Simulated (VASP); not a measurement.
H on the O site in a 72-atom supercell of SiO₂ (space group P3_121). Calculation: HSE06 screened hybrid, VASP's PBE PAW potentials (set 64) (plane waves; VASP). Settings: PREC = Normal, LREAL = Auto, EDIFF = 1E-5, 400 eV cut-off, 1×1×1 Γ-centred mesh, Gaussian smearing of 0.050 eV, potentials Si O H.

The supercell is sampled at Γ alone, which is coarse: total energies, pressure and levels can be off, energies of defects by several tenths of an eV.

The cell is small, and no image-charge or alignment corrections are applied, so charged states are rough. Cells without a magnetic element ran without spin where the electron count is even or the host is a metal, so triplet states are missed. The geometries are those relaxed with PBE.

| charge q | E(defect, q) − E(host) (eV) |
|---|---|
| +1 | 5.565 |
| 0 | 10.134 |

In the host supercell the valence-band maximum lies at -0.696 eV and the gap is 7.59 eV.

### Question
With the elements' solids or diatomic molecules as reservoirs (μ(H) = -3.914 eV, μ(O) = -7.001 eV), what is the formation energy of the neutral defect?

### Answer
E_f = 10.134 − (-3.914) + (-7.001) = 7.05 eV.

### Question
Which of these charge states are stable as the Fermi level moves from the valence to the conduction band, and where are the transition levels above the valence-band maximum?

### Answer
With E_f(q) = E(q) − E(host) + q(E_VBM + E_F) + const, the lowest state runs +1 → 0, with ε(+1/0) = 5.26 eV. Negative states are not part of this set.

Runs of the series that failed, ran out of time, didn't relax or are held back are left out.

The cell's shape comes from a PBE relaxation. The host and the +1 state ran without spin polarisation, the neutral defect with one unpaired electron.
